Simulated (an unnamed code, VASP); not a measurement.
# Cross-check of HfS2 between VASP and the unnamed code, part 3 of 3

Aim: how closely do two programs agree when they are given the same cell, functional and k mesh? Of the first pair: The structure shown is the start of the unnamed-code relaxation below; VASP solves that cell, so the two are compared at the walk's first step.

VASP 6.6.1 and the unnamed code.

So far. Step 6 (VASP: single point, PBE with D3(BJ), relaxed cell, pair …): The run ends at a pressure of -0.21 GPa, with forces up to 0.066 eV/Å.

## 9. VASP: single point, PBE with D3(BJ), relaxed cell, pair 3

Level of this step: PBE with D3(BJ); plane waves and PAW (Hf_pv, S) (VASP).

The same cell, functional and mesh now go to VASP, with its own data sets.

INCAR reads:

```
SYSTEM = HfS2
PREC = Accurate
ENCUT = 400
EDIFF = 1E-06
NELM = 120
ISMEAR = 0
SIGMA = 0.01
LREAL = .FALSE.
ALGO = Normal
GGA = PE
IVDW = 12
NBANDS = 56
LASPH = .TRUE.
LORBIT = 11
LWAVE = .FALSE.
LCHARG = .FALSE.
ISIF = 2
LDIPOL = .TRUE.
IDIPOL = 3
DIPOL = 0.5 0.5 0.282
LVHAR = .TRUE.
GGA_COMPAT = .FALSE.
EFERMI = MIDGAP
NELMDL = -8
KPAR = 2
```

POSCAR reads:

```
HfS2
1.0
    3.6092522604      0.0000000000      0.0000000000
   -1.8046261302      3.1257041462      0.0000000000
    0.0000000000      0.0000000000     64.6999618000
Hf S
4 8
Direct
    0.0000000000      0.0000000000      0.1477873866
    0.0000000000      0.0000000000      0.2371006645
    0.0000000000      0.0000000000      0.3262690653
    0.0000000000      0.0000000000      0.4155823432
    0.3333333333      0.6666666667      0.1702878171
    0.6666666667      0.3333333333      0.1252365178
    0.3333333333      0.6666666667      0.2595889970
    0.6666666667      0.3333333333      0.2146109103
    0.3333333333      0.6666666667      0.3487588195
    0.6666666667      0.3333333333      0.3037807328
    0.3333333333      0.6666666667      0.4381332120
    0.6666666667      0.3333333333      0.3930819127
```

KPOINTS reads:

```
Automatic mesh
0
Gamma
9 9 1
0 0 0
```

Potentials, in the order of the species: Hf_pv and S (PBE family, release 64).

On the command line:

```console
$ mpirun -np 2 vasp_std
```

Numbers of over 12 decimals in the logs are rounded to 6 here.

Output:

```text
[... set-up lines as in an earlier step ...]
 entering main loop
       N       E                     dE             d eps       ncg     rms          rms(c)
DAV:   1     0.550507872405E+03    0.55051E+03   -0.34890E+04  1688   0.100E+03
DAV:   2    -0.274124252165E+02   -0.57792E+03   -0.56589E+03  1808   0.244E+02
DAV:   3    -0.963347732247E+02   -0.68922E+02   -0.67957E+02  1568   0.781E+01
DAV:   4    -0.985937545365E+02   -0.22590E+01   -0.22479E+01  1704   0.163E+01
[...]
DAV:  29    -0.915093072934E+02   -0.23763E-05   -0.31944E-08   728   0.501E-04    0.718E-04
DAV:  30    -0.915093091067E+02   -0.18133E-05   -0.20478E-08   752   0.318E-04    0.592E-04
DAV:  31    -0.915093097112E+02   -0.60457E-06   -0.38781E-09   672   0.177E-04
   1 F= -.95235896E+02 E0= -.95235896E+02  d E =0.000000E+00
```

Parts of OUTCAR (step 9):

```text
 Edisp (eV)   -3.72659

  Total      -1.01412    -1.01412    -0.84164     0.00000     0.00000     0.00000
  in kB      -2.22604    -2.22604    -1.84744     0.00000     0.00000     0.00000
  external pressure =       -2.10 kB  Pullay stress =        0.00 kB

 POSITION                                       TOTAL-FORCE (eV/Angst)
 -----------------------------------------------------------------------------------
      0.00000      0.00000      9.56184         0.000000     -0.000000     -0.000922
      0.00000      0.00000     15.34040         0.000000     -0.000000      0.000104
      0.00000      0.00000     21.10960         0.000000     -0.000000     -0.000104
      0.00000      0.00000     26.88816         0.000000     -0.000000      0.000922
     -0.00000      2.08380     11.01762        -0.000000      0.000000     -0.065631
      1.80463      1.04190      8.10280        -0.000000     -0.000000      0.064681
     -0.00000      2.08380     16.79540        -0.000000      0.000000     -0.065600
      1.80463      1.04190     13.88532         0.000000      0.000000      0.065356
     -0.00000      2.08380     22.56468        -0.000000      0.000000     -0.065356
      1.80463      1.04190     19.65460         0.000000     -0.000000      0.065600
     -0.00000      2.08380     28.34720         0.000000     -0.000000     -0.064681
      1.80463      1.04190     25.43238         0.000000     -0.000000      0.065631
 -----------------------------------------------------------------------------------
    total drift:                               -0.000000      0.000000     -0.000369

  FREE ENERGIE OF THE ION-ELECTRON SYSTEM (eV)
  ---------------------------------------------------
  free  energy   TOTEN  =       -95.2358963775 eV

  energy  without entropy=      -95.2358963775  energy(sigma->0) =      -95.23589638

[... 1 part as in an earlier step ...]

[... 2 further parts left out ...]
[key lines of the parts left out:]
E-fermi :  -2.2543
```

The run ends at a pressure of -0.21 GPa, with forces up to 0.066 eV/Å.

## 10. Side by side

What differs besides the data sets and the points named for the pairs above, as far as they apply: fixed occupations in the unnamed code, narrow Gaussian smearing in VASP; the data sets hold 152 valence electrons in the unnamed code (on its PAW soft_1 files) and 88 in VASP; the cutoff is 420 eV in the unnamed code and 400 eV in VASP. Total energies have different zeros and are not compared.

The two programs side by side:

```
              quantity  unnamed  VASP  difference
gap on the k mesh (eV)   1.096  1.114      -0.018
```

Forces on 7 of the 12 atoms, those with the largest forces and the largest differences (eV/Å; atoms numbered as in POSCAR):

```
atom      unnamed x, y, z          VASP x, y, z
  S5  0.000, 0.000, 0.000  0.000, 0.000, -0.066
  S7  0.000, 0.000, 0.000  0.000, 0.000, -0.066
  S8  0.000, 0.000, 0.000   0.000, 0.000, 0.065
  S9  0.000, 0.000, 0.000  0.000, 0.000, -0.065
 S10  0.000, 0.000, 0.000   0.000, 0.000, 0.066
 S11  0.000, 0.000, 0.000  0.000, 0.000, -0.065
 S12  0.000, 0.000, 0.000   0.000, 0.000, 0.066
```

The forces differ by 31 meV/Å r.m.s., where the r.m.s. force is 0.000 eV/Å in the unnamed code and 0.031 eV/Å in VASP: the atoms lie near their places of rest in the unnamed code, so a percentage would say little (all taken over all components). A gap on the mesh is an upper bound, since the band edges may lie between its points; neither run holds spin-orbit coupling, which can move the band edges of a compound of Hf. Where the cell holds vacuum, a pressure given here is an average over it and none of the material.

## 11. Summary of results

| Quantity | Value |
| --- | --- |
| r.m.s. force difference (single point, PBE with D3(BJ), start cell, pair 1) | 31 meV/Å |
| r.m.s. force difference (single point, PBE with D3(BJ), relaxed cell, pair 2) | 31 meV/Å |
| r.m.s. force difference (single point, PBE with D3(BJ), relaxed cell, pair 3) | 31 meV/Å |

What this shows: The r.m.s. force difference is 31 meV/Å (single point, PBE with D3(BJ), relaxed cell, pair 3), beyond the 12 meV/Å picked in this series as the mark of a large difference. The data sets hold unlike numbers of valence electrons (152 in the unnamed code and 88 in VASP), so part of the differences may come from the potentials. What causes the difference of the single point, PBE with D3(BJ), start cell, pair 1 pair stays open here. What causes the difference of the single point, PBE with D3(BJ), relaxed cell, pair 2 pair stays open here. What causes the difference of the single point, PBE with D3(BJ), relaxed cell, pair 3 pair stays open here. How closely two codes agree says nothing of how well the functional describes the real material.

[Lines on the potential files, build, host, timing and source positions are cut from VASP's logs without a mark.]

[Logs are printed without paths, hosts, clocks, repeated set-up lines and the standing remarks that a program may print on its own settings, such as how far it seeks lower states.]

[Hosts, paths, dates, database ids (printed as entryN), source tags and the programs' standing remarks are cut or masked in the printed files.]

[VASP runs that did not converge can be left out without a line of their own.]
